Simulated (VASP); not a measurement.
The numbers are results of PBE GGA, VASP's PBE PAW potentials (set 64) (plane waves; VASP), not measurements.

VASP ran on this input.

**INCAR**
```
LASPH = .TRUE.   # aspherical one-centre terms
ENCUT = 520   # plane-wave cut-off (eV)
LCHARG = .FALSE.
LWAVE = .FALSE.
LREAL = .FALSE.
LMAXMIX = 4   # l cut-off of mixed one-centre charges
ISMEAR = 1   # Methfessel-Paxton
SYSTEM = Ba2N
GGA = PE   # PBE
ALGO = Normal
NELM = 100   # most electronic steps
SIGMA = 0.1   # width (eV)
PREC = Accurate
EDIFF = 1E-6   # SCF stop (eV)
ISIF = 2   # forces and stress, cell fixed
```

File KPOINTS:
```
Automatic
0
gamma
 7 7 7
```

**POSCAR**
```
Ba2N
8.0225240
  0.2521413460   0.1455738867   0.9566780978
 -0.2521413460   0.1455738867   0.9566780978
  0.0000000000  -0.2911477734   0.9566780978
Ba N
2 1
Direct
  0.7319300000   0.7319300000   0.7319300000
  0.2680700000   0.2680700000   0.2680700000
  0.0000000000   0.0000000000   0.0000000000
```

POTCAR, in this order: Ba_sv N (PBE.64 set). Program: vasp_std.

The resulting files:

### OUTCAR
```
 ion  position               nearest neighbor table
   1  0.732  0.732  0.732-   3 2.78   3 2.78   3 2.78   2 3.81   2 3.81   2 3.81
   2  0.268  0.268  0.268-   3 2.78   3 2.78   3 2.78   1 3.81   1 3.81   1 3.81
   3  0.000  0.000  0.000-   1 2.78   1 2.78   2 2.78   2 2.78   1 2.78   2 2.78
  LATTYP: Found a trigonal (rhomboedric) cell.
 ALAT       =     8.0225239908
 COS(alpha) =     0.8728494670
 Subroutine PRICEL returns:
 Original cell was already a primitive cell.
 Subroutine GETGRP returns: Found 12 space group operations
The static configuration has the point symmetry D_3d.
The dynamic configuration has the point symmetry D_3d.
 Subroutine INISYM returns: Found 12 space group operations
 Subroutine IBZKPT returns following result:
 Found     44 irreducible k-points:

 Following reciprocal coordinates:
            Coordinates               Weight
  0.000000  0.000000  0.000000      1.000000
  0.142857 -0.000000 -0.000000      6.000000
  0.285714 -0.000000 -0.000000      6.000000
  0.428571 -0.000000 -0.000000      6.000000
  0.142857  0.142857 -0.000000      6.000000
  0.285714  0.142857  0.000000     12.000000
  0.428571  0.142857 -0.000000     12.000000
 -0.428571  0.142857  0.000000     12.000000
 -0.285714  0.142857  0.000000     12.000000
 -0.142857  0.142857  0.000000      6.000000
  0.285714  0.285714  0.000000      6.000000
  0.428571  0.285714 -0.000000     12.000000
 -0.428571  0.285714  0.000000     12.000000
 -0.285714  0.285714  0.000000      6.000000
  0.428571  0.428571 -0.000000      6.000000
 -0.428571  0.428571  0.000000      6.000000
  0.142857  0.142857  0.142857      2.000000
  0.285714  0.142857  0.142857      6.000000
  0.428571  0.142857  0.142857      6.000000
 -0.428571  0.142857  0.142857      6.000000
 -0.285714  0.142857  0.142857      6.000000
 -0.142857  0.142857  0.142857      6.000000
...
```

**OSZICAR**
```
       N       E                     dE             d eps       ncg     rms          rms(c)
DAV:   1     0.178827316340E+03    0.17883E+03   -0.10916E+04  1408   0.131E+03
DAV:   2    -0.578504413684E+01   -0.18461E+03   -0.18286E+03  1984   0.253E+02
DAV:   3    -0.190514249587E+02   -0.13266E+02   -0.13013E+02  1840   0.753E+01
DAV:   4    -0.194725158938E+02   -0.42109E+00   -0.41919E+00  2352   0.110E+01
DAV:   5    -0.194780048713E+02   -0.54890E-02   -0.54892E-02  1880   0.106E+00    0.121E+01
DAV:   6    -0.141438821357E+02    0.53341E+01   -0.62643E+01  1760   0.318E+01    0.822E+00
DAV:   7    -0.134710497163E+02    0.67283E+00   -0.81117E+00  1520   0.124E+01    0.301E+00
DAV:   8    -0.133282480933E+02    0.14280E+00   -0.10325E+00  1776   0.533E+00    0.102E+00
DAV:   9    -0.133323055610E+02   -0.40575E-02   -0.32632E-02  1840   0.121E+00    0.550E-01
DAV:  10    -0.133357964950E+02   -0.34909E-02   -0.39883E-02  1768   0.101E+00    0.207E-01
DAV:  11    -0.133349621212E+02    0.83437E-03   -0.17892E-02  1856   0.549E-01    0.857E-02
DAV:  12    -0.133348702320E+02    0.91889E-04   -0.19355E-03  1848   0.206E-01    0.232E-02
DAV:  13    -0.133348750046E+02   -0.47725E-05   -0.20008E-04  1896   0.722E-02    0.802E-03
DAV:  14    -0.133348759764E+02   -0.97177E-06   -0.79373E-06  1808   0.186E-02
   1 F= -.13334876E+02 E0= -.13334234E+02  d E =-.192457E-02
```

File OUTCAR:
```
------------------------ aborting loop because EDIFF is reached ----------------------------------------
  FORCE on cell =-STRESS in cart. coord.  units (eV):
  Direction    XX          YY          ZZ          XY          YZ          ZX
  --------------------------------------------------------------------------------------
  Total        0.0525833      0.0525833      0.0295797     -0.0000000      0.0000000     -0.0000000
  in kB        0.7744280      0.7744281      0.4356395     -0.0000000      0.0000000     -0.0000000
  external PRESSURE =       0.6614985 kB  Pullay stress =       0.0000000 kB
  volume of cell :      108.79
      direct lattice vectors                 reciprocal lattice vectors
     2.022810000  1.167870000  7.674973000     0.247180902  0.142709948  0.043431206
    -2.022810000  1.167870000  7.674973000    -0.247180902  0.142709948  0.043431206
     0.000000000 -2.335740000  7.674973000     0.000000000 -0.285419895  0.043431206
 POSITION                                       TOTAL-FORCE (eV/Angst)
 -----------------------------------------------------------------------------------
      0.00000      0.00000     16.85263         0.000000      0.000000      0.066637
      0.00000      0.00000      6.17229         0.000000     -0.000000     -0.066637
      0.00000      0.00000      0.00000         0.000000      0.000000      0.000000
 -----------------------------------------------------------------------------------
    total drift:                                0.000000     -0.000000     -0.000000
  FREE ENERGIE OF THE ION-ELECTRON SYSTEM (eV)
  ---------------------------------------------------
  free  energy   TOTEN  =       -13.3348759764 eV

  energy  without entropy=      -13.3329514079  energy(sigma->0) =      -13.33423445
```
(Selected blocks of OUTCAR.)

The structure comes from a computed database's Ba2N entry (R-3m); how it stands against other phases isn't given here. The cell was not relaxed at this level. The electron count is odd and the run is not spin-polarised, which forces a metal.
